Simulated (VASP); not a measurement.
Computed with PBE GGA with D3 dispersion (Becke-Johnson damping), VASP's PBE PAW potentials (set 64) (plane waves; VASP 6.6.1).

A VASP calculation is set up with these files.

INCAR:
```
SYSTEM = Ag2O
PREC = Accurate; ENCUT = 520; LREAL = .FALSE.
LASPH = .TRUE.
EDIFF = 1E-7; NELM = 100; ALGO = Normal
LMAXMIX = 4
ISMEAR = 1; SIGMA = 0.1
GGA = PE; IVDW = 12
ISIF = 2
LWAVE = .FALSE.; LCHARG = .FALSE.
```

### KPOINTS
```
Automatic mesh
0
G
  7 7 7
0 0 0
```

File POSCAR:
```
Ag2O
4.7016410
  1.0000000384   0.0000000000   0.0000000000
  0.0000000000   1.0000000384   0.0000000000
  0.0000000000   0.0000000000   1.0000000384
Ag O
4 2
Direct
  0.7500000000   0.2500000000   0.7500000000
  0.2500000000   0.7500000000   0.7500000000
  0.7500000000   0.7500000000   0.2500000000
  0.2500000000   0.2500000000   0.2500000000
  0.0000000000   0.0000000000   0.0000000000
  0.5000000000   0.5000000000   0.5000000000
```

POTCAR, in this order: Ag O (PBE.64 set). Program: vasp_std.

The resulting files:

### OUTCAR
```
 ion  position               nearest neighbor table
   1  0.750  0.250  0.750-   5 2.04   6 2.04   4 3.32   2 3.32   3 3.32   3 3.32   4 3.32   2 3.32
                             3 3.32   3 3.32   2 3.32   4 3.32   4 3.32   2 3.32
   2  0.250  0.750  0.750-   5 2.04   6 2.04   4 3.32   1 3.32   3 3.32   3 3.32   4 3.32   1 3.32
                             4 3.32   4 3.32   1 3.32   3 3.32   3 3.32   1 3.32
   3  0.750  0.750  0.250-   5 2.04   6 2.04   4 3.32   1 3.32   2 3.32   1 3.32   2 3.32   1 3.32
                             4 3.32   1 3.32   2 3.32   4 3.32   2 3.32   4 3.32
   4  0.250  0.250  0.250-   5 2.04   6 2.04   3 3.32   1 3.32   2 3.32   1 3.32   2 3.32   2 3.32
                             3 3.32   2 3.32   1 3.32   3 3.32   1 3.32   3 3.32
   5  0.000  0.000  0.000-   1 2.04   2 2.04   3 2.04   4 2.04
   6  0.500  0.500  0.500-   1 2.04   2 2.04   3 2.04   4 2.04
  LATTYP: Found a simple cubic cell.
 ALAT       =     4.7016411804
 Subroutine PRICEL returns:
 Original cell was already a primitive cell.
 Subroutine GETGRP returns: Found 48 space group operations
The static configuration has the point symmetry T_d .
 The point group associated with its full space group is O_h .
The dynamic configuration has the point symmetry T_d .
 Subroutine INISYM returns: Found 48 space group operations
 Subroutine IBZKPT returns following result:
 Found     20 irreducible k-points:

 Following reciprocal coordinates:
            Coordinates               Weight
  0.000000  0.000000  0.000000      1.000000
  0.142857  0.000000  0.000000      6.000000
  0.285714  0.000000  0.000000      6.000000
  0.428571  0.000000  0.000000      6.000000
  0.142857  0.142857  0.000000     12.000000
  0.285714  0.142857  0.000000     24.000000
  0.428571  0.142857  0.000000     24.000000
  0.285714  0.285714  0.000000     12.000000
  0.428571  0.285714  0.000000     24.000000
  0.428571  0.428571  0.000000     12.000000
  0.142857  0.142857  0.142857      8.000000
  0.285714  0.142857  0.142857     24.000000
  0.428571  0.142857  0.142857     24.000000
  0.285714  0.285714  0.142857     24.000000
  0.428571  0.285714  0.142857     48.000000
...
```

**OSZICAR**
```
       N       E                     dE             d eps       ncg     rms          rms(c)
DAV:   1     0.395963968792E+03    0.39596E+03   -0.29177E+04  1320   0.165E+03
DAV:   2    -0.175828878303E+01   -0.39772E+03   -0.38595E+03  1451   0.365E+02
DAV:   3    -0.251325937860E+02   -0.23374E+02   -0.23129E+02  1517   0.872E+01
DAV:   4    -0.254457762786E+02   -0.31318E+00   -0.31270E+00  1426   0.107E+01
DAV:   5    -0.254486822735E+02   -0.29060E-02   -0.29038E-02  1511   0.101E+00    0.225E+01
DAV:   6    -0.216031481075E+02    0.38455E+01   -0.24621E+01  1629   0.370E+01    0.130E+01
DAV:   7    -0.213532393518E+02    0.24991E+00   -0.22323E+00  1421   0.124E+01    0.941E+00
DAV:   8    -0.214653435943E+02   -0.11210E+00   -0.15347E+00  1459   0.666E+00    0.414E+00
DAV:   9    -0.213360632007E+02    0.12928E+00   -0.36885E-01  1668   0.388E+00    0.112E+00
DAV:  10    -0.213325474242E+02    0.35158E-02   -0.49513E-02  1357   0.124E+00    0.179E-01
DAV:  11    -0.213326048525E+02   -0.57428E-04   -0.90054E-04  1576   0.172E-01    0.126E-01
DAV:  12    -0.213326518632E+02   -0.47011E-04   -0.13053E-04  1476   0.100E-01    0.562E-02
DAV:  13    -0.213326248605E+02    0.27003E-04   -0.11634E-04  1946   0.870E-02    0.131E-02
DAV:  14    -0.213326261223E+02   -0.12618E-05   -0.14127E-05  1345   0.232E-02    0.112E-02
DAV:  15    -0.213326254957E+02    0.62663E-06   -0.27177E-06  1421   0.993E-03    0.157E-03
DAV:  16    -0.213326254180E+02    0.77627E-07   -0.14382E-07   838   0.333E-03
   1 F= -.23285371E+02 E0= -.23285507E+02  d E =0.409125E-03
```

### OUTCAR
```
------------------------ aborting loop because EDIFF is reached ----------------------------------------
 Edisp (eV)   -1.95275
  FORCE on cell =-STRESS in cart. coord.  units (eV):
  Direction    XX          YY          ZZ          XY          YZ          ZX
  --------------------------------------------------------------------------------------
  Total       1.76951     1.76951     1.76951     0.00000     0.00000    -0.00000
  in kB      27.27819    27.27819    27.27819     0.00000     0.00000    -0.00000
  external pressure =       27.28 kB  Pullay stress =        0.00 kB
  volume of cell :      103.93
      direct lattice vectors                 reciprocal lattice vectors
     4.701641180  0.000000000  0.000000000     0.212691688  0.000000000  0.000000000
     0.000000000  4.701641180  0.000000000     0.000000000  0.212691688  0.000000000
     0.000000000  0.000000000  4.701641180     0.000000000  0.000000000  0.212691688
  FREE ENERGIE OF THE ION-ELECTRON SYSTEM (eV)
  ---------------------------------------------------
  free  energy   TOTEN  =       -23.2853710719 eV

  energy  without entropy=      -23.2857801973  energy(sigma->0) =      -23.28550745
```
(Selected blocks of OUTCAR.)

### OUTCAR
```
 val. band max:        4.8441114906   @ k =   0.0000   0.0000   0.0000

 cond. band min:       4.8964053310   @ k =   0.0000   0.0000   0.0000


 Fermi energy:         4.8723282103

 k-point     1 :       0.0000    0.0000    0.0000
  band No.  band energies     occupation
      1     -14.1763      2.00000
      2     -13.4612      2.00000
      3      -2.1615      2.00000
      4      -2.1615      2.00000
      5      -2.1615      2.00000
      6       0.1049      2.00000
      7       0.4586      2.00000
      8       0.4586      2.00000
      9       0.6752      2.00000
     10       0.6752      2.00000
     11       0.6752      2.00000
     12       1.0412      2.00000
     13       1.0412      2.00000
     14       1.0412      2.00000
     15       1.6043      2.00000
     16       1.6043      2.00000
     17       1.7771      2.00000
     18       1.7771      2.00000
     19       1.7771      2.00000
     20       1.9844      2.00000
     21       1.9844      2.00000
     22       1.9844      2.00000
     23       2.1577      2.00000
     24       2.1577      2.00000
     25       2.1577      2.00000
     26       4.8441      1.45715
     27       4.8441      1.45715
     28       4.8441      1.45715
     29       4.8964      0.60529
     30       6.8179     -0.00000
     31       6.8179     -0.00000
     32      12.1961      0.00000
     33      12.1961      0.00000

 k-point     2 :       0.1429    0.0000    0.0000
  band No.  band energies     occupation
      1     -14.1429      2.00000
      2     -13.4990      2.00000
      3      -2.0915      2.00000
      4      -2.0915      2.00000
      5      -2.0629      2.00000
      6       0.1900      2.00000
      7       0.3044      2.00000
      8       0.3414      2.00000
      9       0.3414      2.00000
     10       0.5127      2.00000
     11       0.7025      2.00000
     12       0.9709      2.00000
     13       1.1202      2.00000
     14       1.1202      2.00000
     15       1.6232      2.00000
...
```

The compound is Ag2O in the cuprite structure. This cell is one point of a volume scan, at 0.97 of the reference volume.
